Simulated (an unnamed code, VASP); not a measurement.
**One calculation of SnF2 (H1 sheet), two programs**

File INCAR:

```
PREC = Accurate
ENCUT = 520
EDIFF = 1E-6
ISMEAR = -1
SIGMA = 0.03
LREAL = False
LASPH = True
NELM = 100
ALGO = Fast
ISIF = 2
LWAVE = False
LCHARG = False
LDIPOL = True
IDIPOL = 3
DIPOL = 0.5 0.5 0.500
GGA = PE
NBANDS = 21
EFIELD = -0.2
```

The input KPOINTS:

```
regular mesh
0
Gamma
  15 15 1
```

POSCAR

```
SnF2
1.0
    3.6440314686      0.0000000000      0.0000000000
   -1.8220157343      3.1558238240      0.0000000000
    0.0000000000      0.0000000000     18.5439000000
Sn F
1 2
Direct
    0.0000000000      0.0000000000      0.5000000000
    0.3333333333      0.6666666667      0.5685905423
    0.3333333333      0.6666666667      0.4314094577
```

Input for the unnamed code:

```yaml
crystal:
  lattice:
    - [3.6440314686, 0.0, 0.0]
    - [-1.8220157343, 3.155823824, 0.0]
    - [0.0, 0.0, 18.5439]
  atoms:
    - { symbol: Sn, position: [0.0, 0.0, 0.5] }
    - { symbol: F, position: [0.3333333333, 0.6666666667, 0.5685905423] }
    - { symbol: F, position: [0.3333333333, 0.6666666667, 0.4314094577] }
kpoints:
  mp_grid: { grid: [15, 15, 1] }
  band_path:
    path:
      - [0.0, 0.0, 0.0]
      - [0.5, 0.0, 0.0]
      - [0.3333333333, 0.3333333333, 0.0]
      - [0.0, 0.0, 0.0]
      - [0.0, 0.0, 0.5]
      - [0.5, 0.0, 0.5]
      - [0.3333333333, 0.3333333333, 0.5]
      - [0.0, 0.0, 0.5]
      - [0.5, 0.0, 0.5]
    npoints: 8
scf:
  occupations: { method: fermi_dirac, width: 0.03 }
hamiltonian:
  xc: pbe
  pseudopotentials: { kind: all_electron, lapw: { basis_error: 0.001 } }
output:
  forces: true
  stress: true
  eigenvalues: true
efield:
  axis: 3
  amplitude: 0.2
  dipole_correction: true
```

Alike in both runs: task single point; functional PBE; k mesh 15 × 15 × 1; occupations fermi-dirac, width 0.03 eV; no spin polarisation.

|  | VASP | unnamed code |
| --- | --- | --- |
| version | VASP 6.6.1 | unnamed code |
| potentials or method | VASP PAW PBE potentials, release 64 (Sn_d, F) | all-electron LAPW, scalar-relativistic |
| plane-wave cutoff (eV) | 520 | see its input |

```tsv
	VASP	unnamed code	unnamed code less VASP
gap on the k mesh at the Fermi level (eV)	2.48	2.49	+0.006
rms of the force components (eV/Å)	0.062	0.061	-0.0003
```

Atom by atom the forces differ by 0.005 eV/Å (rms over components). The unnamed code ran all-electron here, so the differences hold the error of VASP's frozen core and of both bases.

Caveats: spin-orbit coupling is left out, which moves the levels of the heavy elements.

Cost of the runs:

|  | unnamed code | VASP |
| --- | --- | --- |
| wall time | 29 s | not given |
| run on | 2 threads | 1 core |
| processor | AMD EPYC 9R14 (Zen 4) | Intel Xeon 6975P-C (Granite Rapids) |
| launch command | `dft run input.yaml --threads 2 --pin off --max-ram 4096MiB --backend cpu --events-out ev --progress --plain --runs-dir out` | `mpirun -np 1 vasp_std > vasp.out` |

Each run was timed once on a shared host, so it is rough. A run may also have computed things that aren't shown. The unnamed code was a development build. These times show the scale of the cost.
